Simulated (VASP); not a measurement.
All values below come from PBE GGA, VASP's PBE PAW potentials (set 64) (plane waves; VASP 6.6.1).

A VASP calculation is set up with these files.

File POSCAR:
```
InSb
1
    0.0000000000     3.3048000000     3.3048000000
    3.3048000000     0.0000000000     3.3048000000
    3.3048000000     3.3048000000     0.0000000000
In Sb
1 1
Direct
  0.0000000000   0.0000000000   0.0000000000
  0.2500000000   0.2500000000   0.2500000000
```

### INCAR
```
# general
SYSTEM   =  InSb
PREC     =  Accurate
ENCUT    =  400
LREAL    =  .FALSE.
LASPH    =  .TRUE.

# electronic loop
EDIFF    =  1E-6
NELM     =  100
ALGO     =  Fast
LMAXMIX  =  4

# smearing
ISMEAR   =  0
SIGMA    =  0.05

# functional
GGA      =  PE

# ions
ISIF     =  2

# output
LWAVE    =  .FALSE.
LCHARG   =  .FALSE.
```

File KPOINTS:
```
Automatic mesh
0
Gamma
6 6 6
0 0 0
```

POTCAR, in this order: In_d Sb (PBE.64 set). Program: vasp_std.

What VASP printed:

### OUTCAR
```
 ion  position               nearest neighbor table
   1  0.000  0.000  0.000-   2 2.86   2 2.86   2 2.86   2 2.86
   2  0.250  0.250  0.250-   1 2.86   1 2.86   1 2.86   1 2.86
  LATTYP: Found a face centered cubic cell.
 ALAT       =     6.6096000000
 Subroutine PRICEL returns:
 Original cell was already a primitive cell.
 Subroutine GETGRP returns: Found 24 space group operations
The static configuration has the point symmetry T_d .
The dynamic configuration has the point symmetry T_d .
 Subroutine INISYM returns: Found 24 space group operations
 Subroutine IBZKPT returns following result:
 Found     16 irreducible k-points:

 Following reciprocal coordinates:
            Coordinates               Weight
  0.000000  0.000000  0.000000      1.000000
  0.166667  0.000000  0.000000      8.000000
  0.333333  0.000000  0.000000      8.000000
  0.500000  0.000000  0.000000      4.000000
  0.166667  0.166667  0.000000      6.000000
  0.333333  0.166667  0.000000     24.000000
  0.500000  0.166667  0.000000     24.000000
 -0.333333  0.166667  0.000000     24.000000
 -0.166667  0.166667  0.000000     12.000000
...
```

**OSZICAR**
```
       N       E                     dE             d eps       ncg     rms          rms(c)
DAV:   1     0.101388613747E+03    0.10139E+03   -0.69050E+03   416   0.110E+03
DAV:   2    -0.350914723125E+00   -0.10174E+03   -0.99399E+02   436   0.279E+02
DAV:   3    -0.685760203261E+01   -0.65067E+01   -0.64753E+01   556   0.801E+01
DAV:   4    -0.702595920414E+01   -0.16836E+00   -0.16832E+00   505   0.153E+01
DAV:   5    -0.703252710760E+01   -0.65679E-02   -0.65678E-02   590   0.230E+00    0.381E+00
RMM:   6    -0.693959277535E+01    0.92934E-01   -0.14660E-01   473   0.469E+00    0.218E+00
RMM:   7    -0.692941425517E+01    0.10179E-01   -0.90647E-02   439   0.228E+00    0.561E-01
RMM:   8    -0.692988031128E+01   -0.46606E-03   -0.14584E-02   471   0.181E+00    0.134E-01
RMM:   9    -0.693068034399E+01   -0.80003E-03   -0.46168E-03   549   0.770E-01    0.910E-02
RMM:  10    -0.693085247124E+01   -0.17213E-03   -0.14761E-03   686   0.445E-01    0.921E-02
RMM:  11    -0.693087897800E+01   -0.26507E-04   -0.12636E-04   599   0.113E-01    0.938E-02
RMM:  12    -0.693091060761E+01   -0.31630E-04   -0.22846E-05   512   0.461E-02    0.524E-02
RMM:  13    -0.693094468618E+01   -0.34079E-04   -0.65722E-05   459   0.456E-02    0.472E-02
RMM:  14    -0.693094472779E+01   -0.41606E-07   -0.41861E-06   458   0.186E-02
   1 F= -.69309447E+01 E0= -.69307662E+01  d E =-.357089E-03
```

**OUTCAR**
```
------------------------ aborting loop because EDIFF is reached ----------------------------------------
  FORCE on cell =-STRESS in cart. coord.  units (eV):
  Direction    XX          YY          ZZ          XY          YZ          ZX
  --------------------------------------------------------------------------------------
  Total        0.2165212      0.2165212      0.2165212      0.0000000      0.0000000     -0.0000000
  in kB        4.8055769      4.8055769      4.8055769      0.0000000      0.0000000     -0.0000000
  external PRESSURE =       4.8055769 kB  Pullay stress =       0.0000000 kB
  volume of cell :       72.19
      direct lattice vectors                 reciprocal lattice vectors
     0.000000000  3.304800000  3.304800000    -0.151295086  0.151295086  0.151295086
     3.304800000  0.000000000  3.304800000     0.151295086 -0.151295086  0.151295086
     3.304800000  3.304800000  0.000000000     0.151295086  0.151295086 -0.151295086
  FREE ENERGIE OF THE ION-ELECTRON SYSTEM (eV)
  ---------------------------------------------------
  free  energy   TOTEN  =        -6.9309447278 eV

  energy  without entropy=       -6.9305876391  energy(sigma->0) =       -6.93076618
```
(Selected blocks of OUTCAR.)

File OUTCAR:
```
 val. band max:        4.4996926079   @ k =   0.0000   0.0000   0.0000

 cond. band min:       4.9346091973   @ k =   0.5000   0.0000   0.0000


 Fermi energy:         4.5149204134

 k-point     1 :       0.0000    0.0000    0.0000
  band No.  band energies     occupation
      1      -9.9957      2.00000
      2      -9.9957      2.00000
      3      -9.9957      2.00000
      4      -9.9264      2.00000
      5      -9.9264      2.00000
      6      -5.8529      2.00000
      7       3.9707      2.00000
      8       4.4997      1.33334
      9       4.4997      1.33334
     10       4.4997      1.33332
     11       7.4604      0.00000
     12       7.4604      0.00000
     13       7.4604      0.00000

 k-point     2 :       0.1667    0.0000    0.0000
  band No.  band energies     occupation
      1     -10.0049      2.00000
      2      -9.9913      2.00000
      3      -9.9913      2.00000
      4      -9.9266      2.00000
      5      -9.9266      2.00000
      6      -5.6259      2.00000
      7       2.0308      2.00000
      8       4.1975      2.00000
      9       4.1975      2.00000
     10       5.3216      0.00000
     11       7.8810      0.00000
     12       7.8811      0.00000
     13       8.1052      0.00000

 k-point     3 :       0.3333    0.0000    0.0000
  band No.  band energies     occupation
      1     -10.0231      2.00000
      2      -9.9838      2.00000
      3      -9.9838      2.00000
      4      -9.9259      2.00000
      5      -9.9259      2.00000
      6      -5.0455      2.00000
      7       0.0530      2.00000
      8       3.7562      2.00000
      9       3.7563      2.00000
     10       5.0873      0.00000
     11       8.2825      0.00000
     12       8.2825      0.00000
     13      10.0988      0.00000

 k-point     4 :       0.5000    0.0000    0.0000
  band No.  band energies     occupation
      1     -10.0320      2.00000
      2      -9.9806      2.00000
      3      -9.9806      2.00000
...
```

Unless said otherwise, spin-orbit coupling is left out, though it shifts the bands of the heavy elements here.

The compound is InSb in the zinc blende structure. The cell was not relaxed at this level. PBE wrongly closes the gap of this semiconductor: at Γ the s-like conduction state (3.9707 eV) falls below the threefold p-like level (4.4997 eV), which is left partly filled. The band edges printed by VASP therefore do not mark a gap. The run is one of a series of settings (ALGO = Fast against the base run), some of them coarse on purpose.
